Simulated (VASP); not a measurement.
# LaS (Fm-3m) in VASP: notebook

LaS is run at these levels: PBEsol; tasks: single point, relaxation of cell and atoms.

All numbers are computed with VASP 6.6.1; they aren't measurements. Logs are shortened: lines on timing, memory, paths and dates and some standing lists are left out, and cuts for length are marked.

**1. The cell of the first run**

Symmetry: Fm-3m, No. 225, cubic system. Conventional cell: a = 5.807 Å, b = 5.807 Å, c = 5.807 Å, α = 90.00°, β = 90.00°, γ = 90.00°. Within 3.8 Å of La (site symmetry m-3m) lie 6 S at 2.90 Å. Within 3.8 Å of S (site symmetry m-3m) lie 6 La at 2.90 Å.

**2. Single point, PBEsol**

File INCAR:

```
PREC = Accurate
ENCUT = 500
EDIFF = 1E-6
ISMEAR = -1
SIGMA = 0.05
LREAL = F
LASPH = T
NELM = 200
ALGO = Normal
ISIF = 2
LWAVE = F
LCHARG = T
GGA = PS
LELF = T
LVHAR = T
NBANDS = 16
GGA_COMPAT = F
LMAXMIX = 6
```

File KPOINTS:

```
regular mesh
0
Gamma
  7 7 7
```

File POSCAR:

```
LaS
1.0
    0.0000000000      2.9035966654      2.9035966654
    2.9035966654      0.0000000000      2.9035966654
    2.9035966654      2.9035966654      0.0000000000
La S
1 1
Direct
    0.0000000000      0.0000000000      0.0000000000
    0.5000000000      0.5000000000      0.5000000000
```

Potentials or basis: VASP PAW PBE potentials, release 64 (La, S).

Command:

```
$ cat potpaw_PBE.64/La/POTCAR potpaw_PBE.64/S/POTCAR > POTCAR
$ mpirun -np 1 vasp_std > vasp.out
```

OUTCAR:

```text
PREC = Accurate
   ENCUT = 500
   EDIFF = 1E-6
   ISMEAR = -1
   LREAL = F
   LASPH = T
   NELM = 200
   ISIF = 2
   GGA = PS

 ion  position               nearest neighbor table
   1  0.000  0.000  0.000-   2 2.90   2 2.90   2 2.90   2 2.90   2 2.90   2 2.90
   2  0.500  0.500  0.500-   1 2.90   1 2.90   1 2.90   1 2.90   1 2.90   1 2.90

  LATTYP: Found a face centered cubic cell.
 ALAT       =     5.8071933308

  Lattice vectors:

 A1 = (   0.0000000000,   2.9035966654,   2.9035966654)
 A2 = (   2.9035966654,   0.0000000000,   2.9035966654)
 A3 = (   2.9035966654,   2.9035966654,   0.0000000000)

Analysis of symmetry for initial positions (statically):
=====================================================================
 Subroutine PRICEL returns:
 Original cell was already a primitive cell.

 Routine SETGRP: Setting up the symmetry group for a
 face centered cubic supercell.

 Subroutine GETGRP returns: Found 48 space group operations
 (whereof 48 operations were pure point group operations)
 out of a pool of 48 trial point group operations.

The static configuration has the point symmetry O_h .

Analysis of symmetry for dynamics (positions and initial velocities):
=====================================================================
 Subroutine PRICEL returns:
 Original cell was already a primitive cell.

 Routine SETGRP: Setting up the symmetry group for a
 face centered cubic supercell.

 Subroutine GETGRP returns: Found 48 space group operations
 (whereof 48 operations were pure point group operations)
 out of a pool of 48 trial point group operations.

The dynamic configuration has the point symmetry O_h .

 Subroutine INISYM returns: Found 48 space group operations
 (whereof 48 operations are pure point group operations),
 and found     1 'primitive' translations

----------------------------------------------------------------------------------------

                                     Primitive cell

  volume of cell :      48.9597

  direct lattice vectors                    reciprocal lattice vectors
     0.000000000  2.903596665  2.903596665    -0.172200225  0.172200225  0.172200225
     2.903596665  0.000000000  2.903596665     0.172200225 -0.172200225  0.172200225
     2.903596665  2.903596665  0.000000000     0.172200225  0.172200225 -0.172200225

  length of vectors
     4.106305784  4.106305784  4.106305784     0.298259539  0.298259539  0.298259539

  position of ions in fractional coordinates (direct lattice)
     0.000000000  0.000000000  0.000000000
     0.500000000  0.500000000  0.500000000

  ion indices of the primitive-cell ions
   primitive index   ion index
                 1           1
                 2           2

----------------------------------------------------------------------------------------

 KPOINTS: regular mesh

Automatic generation of k-mesh.
 Grid dimensions read from file:
 generate k-points for:    7    7    7

 Generating k-lattice:

  Cartesian coordinates                     Fractional coordinates (reciprocal lattice)
    -0.024600032  0.024600032  0.024600032     0.142857143  0.000000000  0.000000000
     0.024600032 -0.024600032  0.024600032     0.000000000  0.142857143  0.000000000
     0.024600032  0.024600032 -0.024600032     0.000000000  0.000000000  0.142857143

  Length of vectors
     0.042608506  0.042608506  0.042608506

  Shift w.r.t. Gamma in fractional coordinates (k-lattice)
     0.000000000  0.000000000  0.000000000

 Subroutine IBZKPT returns following result:
 ===========================================

 Found     20 irreducible k-points:

 Following reciprocal coordinates:
            Coordinates               Weight
  0.000000  0.000000  0.000000      1.000000
  0.142857  0.000000  0.000000      8.000000
  0.285714  0.000000  0.000000      8.000000
  0.428571  0.000000  0.000000      8.000000
  0.142857  0.142857  0.000000      6.000000
  0.285714  0.142857  0.000000     24.000000
[... 12 lines left out ...]
 -0.428571  0.428571  0.142857     24.000000
 -0.285714  0.428571  0.142857     24.000000
   k-points           NKPTS =     20   k-points in BZ     NKDIM =     20   number of bands    NBANDS=     16
   number of dos      NEDOS =    301   number of ions     NIONS =      2
   total plane-waves  NPLWV =  27000
   dimension x,y,z NGX =    30 NGY =   30 NGZ =   30
   dimension x,y,z NGXF=    60 NGYF=   60 NGZF=   60
   ions per type =               1   1
   NGX,Y,Z   is equivalent  to a cutoff of  12.15, 12.15, 12.15 a.u.
   NGXF,Y,Z  is equivalent  to a cutoff of  24.29, 24.29, 24.29 a.u.
 SYSTEM =  unknown system
   PREC   = accura    normal or accurate (medium, high low for compatibility)
   ISTART =      0    job   : 0-new  1-cont  2-samecut
   ICHARG =      2    charge: 1-file 2-atom 10-const
   ISPIN  =      1    spin polarized calculation?
   LNONCOLLINEAR =      F non collinear calculations
   LSORBIT =      F    spin-orbit coupling
   LASPH  =      T    aspherical Exc in radial PAW
   ENCUT  =  500.0 eV  36.75 Ry    6.06 a.u.   7.49  7.49  7.49*2*pi/ulx,y,z
   NELM   =    200;   NELMIN=  2; NELMDL= -5     # of ELM steps
   EDIFF  = 0.1E-05   stopping-criterion for ELM
   LREAL  =      F    real-space projection
   EDIFFG = 0.1E-04   stopping-criterion for IOM
   NSW    =      0    number of steps for IOM
   IBRION =     -1    ionic relax: 0-MD 1-quasi-New 2-CG
   NFREE  =      0    steps in history (QN), initial steepest desc. (CG)
   ISIF   =      2    stress and relaxation
   ISYM   =      2    0-nonsym 1-usesym 2-fastsym
   POTIM  = 0.5000    time-step for ionic-motion
   TEBEG  =    0.0;   TEEND  =   0.0 temperature during run
   PSTRESS=    0.0 pullay stress
   NELECT =      17.0000    total number of electrons
   NUPDOWN=      -1.0000    fix difference up-down
   EMIN   =  10.00;   EMAX   =-10.00  energy-range for DOS
   EFERMI =   0.00;   METHOD = LEGACY
   ISMEAR =    -1;   SIGMA  =   0.05  broadening in eV -4-tet -1-fermi 0-gaus
   EFERMI_NEDOS =   21; number of points for ismear=-14 and -15
   IALGO  =     38    algorithm
   IMIX   =      4    mixing-type and parameters
     AMIX     =   0.40;   BMIX     =  1.00
     AMIX_MAG =   1.60;   BMIX_MAG =  1.00
  volume/ion in A,a.u.               =      24.48       165.20
  Fermi-wavevector in a.u.,A,eV,Ry     =   1.150654  2.174421 18.014185  1.324005
  Thomas-Fermi vector in A             =   2.287317
   LORBIT       =      0    0 simple, 1 ext, 2 COOP (PROOUT), +10 PAW based schemes
   GGA     = PS    functional components
   LHFCALC =     F    Hartree Fock is set to
   AEXX    =    0.0000 exact exchange contribution
   IVDW    =     0    specifies the selected vdW correction
   LEPSILON=     F    determine dielectric tensor
   LRPA    =     F    only Hartree local field effects (RPA)
 non-spin polarized calculation
  energy-cutoff  :      500.00
  volume of cell :       48.96
 maximum number of plane-waves:      1267
 NGX is ok and might be reduce to    30
   NGX = 15   NGY = 15   NGZ = 15

 number of electron      16.9999999 magnetization

 Free energy of the ion-electron system (eV)
  ---------------------------------------------------
  ext. energy  EPLUGINS =         0.00000000
  ---------------------------------------------------
  free energy    TOTEN  =       -14.19274079 eV

  energy without entropy =      -14.18002446  energy(sigma->0) =      -14.18638263

 E-fermi :   9.1035     XC(G=0): -10.3483

 val. band max:        9.0745488379   @ k =  -0.1429   0.1429   0.0000
 cond. band min:       9.1245928078   @ k =   0.1429   0.0000   0.0000
 fundamental gap:      0.0500439698
 Fermi energy:         9.1035149200

 k-point     1 :       0.0000    0.0000    0.0000
  band No.  band energies     occupation
      1     -23.9182      2.00000
      2      -7.4246      2.00000
      3      -7.4246      2.00000
      4      -7.4246      2.00000
      5      -4.8856      2.00000
      6       5.7837      2.00000
[... 8 lines left out ...]
     15      10.6424      0.00000
     16      11.2909      0.00000

 k-point     2 :       0.1429    0.0000    0.0000
  band No.  band energies     occupation
      1     -23.9019      2.00000
      2      -7.7780      2.00000
      3      -7.4366      2.00000
      4      -7.4366      2.00000
      5      -4.4836      2.00000
      6       5.1245      2.00000
[... 8 lines left out ...]
     15      11.2941      0.00000
     16      11.3514      0.00000

 k-point     3 :       0.2857    0.0000    0.0000
  band No.  band energies     occupation
      1     -23.8647      2.00000
      2      -8.3648      2.00000
      3      -7.4632      2.00000
      4      -7.4632      2.00000
      5      -3.7756      2.00000
      6       4.0163      2.00000
[... 8 lines left out ...]
     15      11.3014      0.00000
     16      11.5913      0.00000

 k-point     4 :       0.4286    0.0000    0.0000
  band No.  band energies     occupation
      1     -23.8346      2.00000
      2      -8.7356      2.00000
      3      -7.4842      2.00000
      4      -7.4842      2.00000
      5      -3.2905      2.00000
      6       3.2909      2.00000
[... 8 lines left out ...]
     15      11.3073      0.00000
     16      11.9102      0.00000
[... 248 lines left out ...]
 k-point    18 :      -0.4286    0.2857    0.1429
  band No.  band energies     occupation
      1     -23.8170      2.00000
      2      -8.4482      2.00000
      3      -7.7834      2.00000
      4      -7.6073      2.00000
      5      -3.8178      2.00000
      6       3.9514      2.00000
[... 8 lines left out ...]
     15      11.2219      0.00000
     16      11.7189      0.00000

 k-point    19 :      -0.4286    0.4286    0.1429
  band No.  band energies     occupation
      1     -23.8081      2.00000
      2      -8.2070      2.00000
      3      -7.8063      2.00000
      4      -7.7957      2.00000
      5      -4.3068      2.00000
      6       4.6992      2.00000
[... 8 lines left out ...]
     15      11.2288      0.00000
     16      11.6211      0.00000

 k-point    20 :      -0.2857    0.4286    0.1429
  band No.  band energies     occupation
      1     -23.8054      2.00000
      2      -8.1676      2.00000
      3      -8.0025      2.00000
      4      -7.7464      2.00000
      5      -4.0976      2.00000
      6       4.2475      2.00000
[... 8 lines left out ...]
     15      11.2038      0.00000
     16      11.6898      0.00000

------------------------ aborting loop because EDIFF is reached ----------------------------------------

  FORCE on cell =-STRESS in cart. coord.  units (eV):
  Direction    XX          YY          ZZ          XY          YZ          ZX
  --------------------------------------------------------------------------------------
  -------------------------------------------------------------------------------------
  Total       -0.0326705     -0.0326705     -0.0326705      0.0000000      0.0000000      0.0000000
  in kB       -1.0691223     -1.0691223     -1.0691223      0.0000000      0.0000000      0.0000000
  external PRESSURE =      -1.0691223 kB  Pullay stress =       0.0000000 kB

 VOLUME and BASIS-vectors are now :
 -----------------------------------------------------------------------------
  energy-cutoff  :      500.00
  volume of cell :       48.96
      direct lattice vectors                 reciprocal lattice vectors
     0.000000000  2.903596665  2.903596665    -0.172200225  0.172200225  0.172200225
     2.903596665  0.000000000  2.903596665     0.172200225 -0.172200225  0.172200225
     2.903596665  2.903596665  0.000000000     0.172200225  0.172200225 -0.172200225

 POSITION                                       TOTAL-FORCE (eV/Angst)
 -----------------------------------------------------------------------------------
      0.00000      0.00000      0.00000         0.000000     -0.000000      0.000000
      2.90360      2.90360      2.90360        -0.000000      0.000000     -0.000000
 -----------------------------------------------------------------------------------
    total drift:                               -0.000000      0.000000      0.000000

  FREE ENERGIE OF THE ION-ELECTRON SYSTEM (eV)
  ---------------------------------------------------
  free  energy   TOTEN  =       -14.1927407901 eV

  energy  without entropy=      -14.1800244611  energy(sigma->0) =      -14.18638263
```

Wall time 19 s (1 thread of Intel Xeon 6975P-C (Granite Rapids), shared host); peak memory 0.18 GiB.

What came out:

* Free energy: -14.1927 eV
* Pressure: -0.1 GPa
* Band gap on the k mesh: zero (an odd number of electrons rules out a gap without spin polarisation)

Caveat: the PAW data sets were made with another functional, which shifts forces and pressure a little; spin-orbit coupling is left out, which moves the levels of the heavy elements.

(Part 1 of 2 ends here.)
